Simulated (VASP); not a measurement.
Input:

```cif
data_BrTl
_chemical_formula_sum 'Tl1 Br1'
_space_group_name_H-M_alt 'Pm-3m'
_space_group_IT_number 221
_space_group_name_Hall '-P 4 2 3'
_cell_length_a 3.93027
_cell_length_b 3.93027
_cell_length_c 3.93027
_cell_angle_alpha 90.000
_cell_angle_beta 90.000
_cell_angle_gamma 90.000
loop_
_atom_site_label
_atom_site_type_symbol
_atom_site_symmetry_multiplicity
_atom_site_Wyckoff_symbol
_atom_site_fract_x
_atom_site_fract_y
_atom_site_fract_z
_atom_site_occupancy
Tl1 Tl 1 a 0.00000 0.00000 0.00000 1
Br1 Br 1 b 0.50000 0.50000 0.50000 1
```

The numbers are results of vdW-DF-cx, VASP's PBE PAW potentials (set 64) (plane waves; VASP), not measurements. Settings: 520 eV cut-off, 7×7×7 Γ-centred mesh, Gaussian smearing of 0.050 eV, potentials Tl_d Br.

Give the energy at these volumes per atom, relative to the lowest: 28.54, 29.45, 30.36, 31.27, 32.18 Å³.

10.1, 2.4, 0.0, 2.1, 8.1 meV/atom. A third-order Birch-Murnaghan fit gives B0 = 26.4 GPa and B0′ = 5.1.

The compound is TlBr in the CsCl type structure. It was relaxed first.
